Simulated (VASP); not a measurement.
# K6Ti (Pm-3m) in VASP: single point with PBE

Aim: the single point of K6Ti with PBE.

Everything below comes from runs of VASP 6.6.1. Logs are shortened: lines on timing, memory, paths and dates and some standing lists are left out, and cuts for length are marked.

### Step 1. The cell of the first run

Symmetry: Pm-3m, No. 221, cubic system. Conventional cell: a = 6.020 Å, b = 6.020 Å, c = 6.020 Å, α = 90.00°, β = 90.00°, γ = 90.00°. K (site symmetry 4mm) has 5 K at 2.49 Å as nearest neighbours. Ti (site symmetry m-3m) is surrounded by 24 K at 4.44 Å.

The cell was built by a generator and needn't be a form met in nature.

### Step 2. Single point, PBE (species swapped into the NdB6 type (Pm-3m, No. 221))

INCAR reads:

```
SYSTEM = K6Ti
PREC = Accurate ; ENCUT = 520
EDIFF = 1E-6 ; ISMEAR = 0
SIGMA = 0.1 ; LREAL = .FALSE.
LASPH = .TRUE. ; NELM = 100
ALGO = Normal ; ISIF = 2
LWAVE = .FALSE. ; LCHARG = .FALSE.
GGA = PE ; NBANDS = 42
```

KPOINTS reads:

```
Automatic mesh
0
G
  4 4 4
  0 0 0
```

POSCAR reads:

```
K6Ti
1.0
    6.0198559900      0.0000000000      0.0000000000
    0.0000000000      6.0198559900      0.0000000000
    0.0000000000      0.0000000000      6.0198559900
K Ti
6 1
Direct
    0.2070000000      0.5000000000      0.5000000000
    0.5000000000      0.2070000000      0.5000000000
    0.7930000000      0.5000000000      0.5000000000
    0.5000000000      0.7930000000      0.5000000000
    0.5000000000      0.5000000000      0.2070000000
    0.5000000000      0.5000000000      0.7930000000
    0.0000000000      0.0000000000      0.0000000000
```

Potentials or basis: VASP PAW PBE potentials, release 64 (K_sv, Ti_sv).

Command:

```bash
cat potpaw_PBE.64/K_sv/POTCAR potpaw_PBE.64/Ti_sv/POTCAR > POTCAR
mpirun -np 1 vasp_std > vasp.out
```

OUTCAR:

```text
SYSTEM = K6Ti
   PREC = Accurate
   ENCUT = 520
   EDIFF = 1E-6
   ISMEAR = 0
   LREAL = .FALSE.
   LASPH = .TRUE.
   NELM = 100
   ISIF = 2
   GGA = PE

 ion  position               nearest neighbor table
   1  0.207  0.500  0.500-   3 2.49   2 2.49   4 2.49   5 2.49   6 2.49   3 3.53
   2  0.500  0.207  0.500-   4 2.49   3 2.49   1 2.49   5 2.49   6 2.49   4 3.53
   3  0.793  0.500  0.500-   1 2.49   2 2.49   4 2.49   5 2.49   6 2.49   1 3.53
   4  0.500  0.793  0.500-   2 2.49   1 2.49   3 2.49   5 2.49   6 2.49   2 3.53
   5  0.500  0.500  0.207-   6 2.49   2 2.49   3 2.49   4 2.49   1 2.49   6 3.53
   6  0.500  0.500  0.793-   5 2.49   2 2.49   3 2.49   4 2.49   1 2.49   5 3.53
   7  0.000  0.000  0.000-

  LATTYP: Found a simple cubic cell.
 ALAT       =     6.0198559900

  Lattice vectors:

 A1 = (   6.0198559900,   0.0000000000,   0.0000000000)
 A2 = (   0.0000000000,   6.0198559900,   0.0000000000)
 A3 = (   0.0000000000,   0.0000000000,   6.0198559900)

Analysis of symmetry for initial positions (statically):
=====================================================================
 Subroutine PRICEL returns:
 Original cell was already a primitive cell.

 Routine SETGRP: Setting up the symmetry group for a
 simple cubic supercell.

 Subroutine GETGRP returns: Found 48 space group operations
 (whereof 48 operations were pure point group operations)
 out of a pool of 48 trial point group operations.

The static configuration has the point symmetry O_h .

Analysis of symmetry for dynamics (positions and initial velocities):
=====================================================================
 Subroutine PRICEL returns:
 Original cell was already a primitive cell.

 Routine SETGRP: Setting up the symmetry group for a
 simple cubic supercell.

 Subroutine GETGRP returns: Found 48 space group operations
 (whereof 48 operations were pure point group operations)
 out of a pool of 48 trial point group operations.

The dynamic configuration has the point symmetry O_h .

 Subroutine INISYM returns: Found 48 space group operations
 (whereof 48 operations are pure point group operations),
 and found     1 'primitive' translations

----------------------------------------------------------------------------------------

                                     Primitive cell

  volume of cell :     218.1516

  direct lattice vectors                    reciprocal lattice vectors
     6.019855990  0.000000000  0.000000000     0.166116931  0.000000000  0.000000000
[... 87 lines left out ...]
   ISIF   =      2    stress and relaxation
   ISYM   =      2    0-nonsym 1-usesym 2-fastsym
   POTIM  = 0.5000    time-step for ionic-motion
   TEBEG  =    0.0;   TEEND  =   0.0 temperature during run
   PSTRESS=    0.0 pullay stress
   NELECT =      66.0000    total number of electrons
   NUPDOWN=      -1.0000    fix difference up-down
   EMIN   =  10.00;   EMAX   =-10.00  energy-range for DOS
   EFERMI =   0.00;   METHOD = LEGACY
   ISMEAR =     0;   SIGMA  =   0.10  broadening in eV -4-tet -1-fermi 0-gaus
   EFERMI_NEDOS =   21; number of points for ismear=-14 and -15
   IALGO  =     38    algorithm
   IMIX   =      4    mixing-type and parameters
     AMIX     =   0.40;   BMIX     =  1.00
     AMIX_MAG =   1.60;   BMIX_MAG =  1.00
  volume/ion in A,a.u.               =      31.16       210.31
  Fermi-wavevector in a.u.,A,eV,Ry     =   1.099014  2.076836 16.433560  1.207833
  Thomas-Fermi vector in A             =   2.235402
   LORBIT       =      0    0 simple, 1 ext, 2 COOP (PROOUT), +10 PAW based schemes
   GGA     = PE    functional components
   LHFCALC =     F    Hartree Fock is set to
   AEXX    =    0.0000 exact exchange contribution
   IVDW    =     0    specifies the selected vdW correction
   LEPSILON=     F    determine dielectric tensor
   LRPA    =     F    only Hartree local field effects (RPA)
 non-spin polarized calculation
 Gauss-broadening in eV      SIGMA  =   0.10
  energy-cutoff  :      520.00
  volume of cell :      218.15
 maximum number of plane-waves:      5910
 NGX is ok and might be reduce to    48
   NGX = 23   NGY = 23   NGZ = 23

 number of electron      65.9999989 magnetization

 Free energy of the ion-electron system (eV)
  ---------------------------------------------------
  ext. energy  EPLUGINS =         0.00000000
  ---------------------------------------------------
  free energy    TOTEN  =         6.65054217 eV

  energy without entropy =        6.73459853  energy(sigma->0) =        6.69257035

 E-fermi :   2.3545     XC(G=0):  -8.1800

 val. band max:        2.3542281191   @ k =   0.2500   0.0000   0.0000
 cond. band min:       2.3730606429   @ k =   0.5000   0.2500   0.2500
 fundamental gap:      0.0188325238
 Fermi energy:         2.3544904177

 k-point     1 :       0.0000    0.0000    0.0000
  band No.  band energies     occupation
      1     -55.5185      2.00000
      2     -32.5295      2.00000
      3     -31.7547      2.00000
      4     -31.7547      2.00000
      5     -31.7547      2.00000
      6     -30.9382      2.00000
[... 439 lines left out ...]
     41       4.5356      0.00000
     42       4.5359      0.00000

------------------------ aborting loop because EDIFF is reached ----------------------------------------

  FORCE on cell =-STRESS in cart. coord.  units (eV):
  Direction    XX          YY          ZZ          XY          YZ          ZX
  --------------------------------------------------------------------------------------
  -------------------------------------------------------------------------------------
  Total       19.3979137     19.3979137     19.3979137      0.0000000      0.0000000     -0.0000000
  in kB      142.4647105    142.4647105    142.4647105      0.0000000      0.0000000     -0.0000000
  external PRESSURE =     142.4647105 kB  Pullay stress =       0.0000000 kB

 VOLUME and BASIS-vectors are now :
 -----------------------------------------------------------------------------
  energy-cutoff  :      520.00
  volume of cell :      218.15
      direct lattice vectors                 reciprocal lattice vectors
     6.019855990  0.000000000  0.000000000     0.166116931  0.000000000  0.000000000
     0.000000000  6.019855990  0.000000000     0.000000000  0.166116931  0.000000000
     0.000000000  0.000000000  6.019855990     0.000000000  0.000000000  0.166116931

 POSITION                                       TOTAL-FORCE (eV/Angst)
 -----------------------------------------------------------------------------------
      1.24611      3.00993      3.00993        -3.374353     -0.000000      0.000000
      3.00993      1.24611      3.00993        -0.000000     -3.374353      0.000000
      4.77375      3.00993      3.00993         3.374353      0.000000     -0.000000
      3.00993      4.77375      3.00993        -0.000000      3.374353     -0.000000
      3.00993      3.00993      1.24611        -0.000000     -0.000000     -3.374353
      3.00993      3.00993      4.77375        -0.000000      0.000000      3.374353
      0.00000      0.00000      0.00000        -0.000000      0.000000      0.000000
 -----------------------------------------------------------------------------------
    total drift:                                0.000000      0.000000     -0.000000

  FREE ENERGIE OF THE ION-ELECTRON SYSTEM (eV)
  ---------------------------------------------------
  free  energy   TOTEN  =         6.6505421739 eV

  energy  without entropy=        6.7345985271  energy(sigma->0) =        6.69257035
```

OSZICAR:

```text
N       E                     dE             d eps       ncg     rms          rms(c)
DAV:   1     0.700228198485E+03    0.70023E+03   -0.31569E+04   848   0.148E+03
DAV:   2     0.523389015142E+02   -0.64789E+03   -0.63783E+03   922   0.469E+02
DAV:   3     0.434402621605E+01   -0.47995E+02   -0.47318E+02  1256   0.108E+02
[... 31 lines left out ...]
DAV:  35     0.665052104855E+01    0.46708E-05   -0.19778E-06   682   0.622E-03    0.472E-02
DAV:  36     0.665052409927E+01    0.30507E-05   -0.58977E-07   504   0.469E-03    0.433E-02
DAV:  37     0.665053302684E+01    0.89276E-05   -0.42207E-06   932   0.126E-02    0.317E-02
DAV:  38     0.665054224138E+01    0.92145E-05   -0.11895E-05  1098   0.225E-02    0.996E-03
DAV:  39     0.665054217395E+01   -0.67430E-07   -0.43389E-06   896   0.778E-03
   1 F= 0.66505422E+01 E0= 0.66925704E+01  d E =-.840564E-01
```

stdout:

```text
POSCAR found type information on POSCAR K Ti
 POSCAR found :  2 types and       7 ions
 scaLAPACK will be used
 LDA part: xc-table for (Slater+PW92), standard interpolation
 POSCAR, INCAR and KPOINTS ok, starting setup
 FFT: planning ... GRIDC
 FFT: planning ... GRID_SOFT
 FFT: planning ... GRID
 WAVECAR not read
 entering main loop
```

Run time: 5.9 min. Hardware: 1 thread of Intel Xeon Platinum 8375C at 2.90GHz (Ice Lake), shared host; peak memory 0.38 GiB.

What came out:

```yaml
Free_energy: 6.6505 eV
Pressure: 14.2 GPa
Largest_force: 3.374 eV/Å
Band_gap_on_the_k_mesh: none (metal or under the smearing width)
```

Forces in eV/Å, atoms in the order of the input:
```
K   -3.374  0.000  0.000
K    0.000 -3.374  0.000
K    3.374  0.000  0.000
K    0.000  3.374  0.000
K    0.000  0.000 -3.374
K    0.000  0.000  3.374
Ti   0.000  0.000  0.000
```

Caveat: forces of over 1 eV/Å show positions far from the minimum, so gaps and moduli don't describe the material at rest.
